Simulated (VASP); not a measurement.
Input:

```yaml
crystal:
  lattice:
    - [3.33874, 0.00000, 0.00000]
    - [0.00000, 3.33874, 0.00000]
    - [0.00000, 0.00000, 3.33874]
  atoms:
    - { symbol: Ag, position: [0.00000, 0.00000, 0.00000] }
    - { symbol: As, position: [0.50000, 0.50000, 0.50000] }
```

All values below come from r2SCAN meta-GGA, VASP's PBE PAW potentials (set 64) (plane waves; VASP). Numerical set-up: 480 eV cut-off, 10×10×10 Γ-centred mesh, first-order Methfessel-Paxton smearing of 0.10 eV, potentials Ag As.

Each row applies one change to this cell, which was relaxed at other settings and keeps the small stress of the first row; at a fixed cut-off the stress holds a Pulay part, so it need not integrate to ΔE exactly. Stress is in GPa, positive when the cell is compressed.

```json
[
 {"change": "none", "ΔE (meV/atom)": "0.0", "σxx": "0.26", "σyy": "0.26", "σzz": "0.26", "largest shear component, with its sign (GPa)": "0.00", "largest force (eV/Å)": "0.000"},
 {"change": "biaxial strain of +2.0 % in the xy plane", "ΔE (meV/atom)": "…", "σxx": "…", "σyy": "…", "σzz": "…", "largest shear component, with its sign (GPa)": "…", "largest force (eV/Å)": "…"},
 {"change": "isotropic strain of -4.0 %", "ΔE (meV/atom)": "…", "σxx": "…", "σyy": "…", "σzz": "…", "largest shear component, with its sign (GPa)": "…", "largest force (eV/Å)": "…"},
 {"change": "biaxial strain of +3.0 % in the xz plane", "ΔE (meV/atom)": "15.6", "σxx": "-4.31", "σyy": "-5.06", "σzz": "-4.31", "largest shear component, with its sign (GPa)": "0.00", "largest force (eV/Å)": "0.000"},
 {"change": "atom 2 (As) moved by -0.150 Å along z", "ΔE (meV/atom)": "6.4", "σxx": "1.01", "σyy": "1.01", "σzz": "0.36", "largest shear component, with its sign (GPa)": "0.00", "largest force (eV/Å)": "0.173"},
 {"change": "atom 1 (Ag) moved by -0.100 Å along x", "ΔE (meV/atom)": "2.8", "σxx": "0.31", "σyy": "0.59", "σzz": "0.59", "largest shear component, with its sign (GPa)": "0.00", "largest force (eV/Å)": "0.114"},
 {"change": "uniaxial strain of -0.5 % along z", "ΔE (meV/atom)": "0.3", "σxx": "0.77", "σyy": "0.77", "σzz": "0.64", "largest shear component, with its sign (GPa)": "0.00", "largest force (eV/Å)": "0.000"},
 {"change": "atom 1 (Ag) moved by 0.050 Å along y", "ΔE (meV/atom)": "0.7", "σxx": "0.34", "σyy": "0.27", "σzz": "0.34", "largest shear component, with its sign (GPa)": "0.00", "largest force (eV/Å)": "0.056"}
]
```

Q: Complete the blanks.

A: 
- isotropic strain of -4.0 %, ΔE (meV/atom): 95.4
- isotropic strain of -4.0 %, σxx: 15.67
- isotropic strain of -4.0 %, σyy: 15.67
- isotropic strain of -4.0 %, σzz: 15.67
- isotropic strain of -4.0 %, largest shear component, with its sign (GPa): 0.00
- isotropic strain of -4.0 %, largest force (eV/Å): 0.000
- biaxial strain of +2.0 % in the xy plane, ΔE (meV/atom): 6.8
- biaxial strain of +2.0 % in the xy plane, σxx: -3.02
- biaxial strain of +2.0 % in the xy plane, σyy: -3.02
- biaxial strain of +2.0 % in the xy plane, σzz: -3.34
- biaxial strain of +2.0 % in the xy plane, largest shear component, with its sign (GPa): 0.00
- biaxial strain of +2.0 % in the xy plane, largest force (eV/Å): 0.000

Failed runs are left out, and for metals the shear rows, which the mesh's noise covers.

The structure was generated: AgAs was put into the CsCl type (Pm-3m), which need not be its known phase.
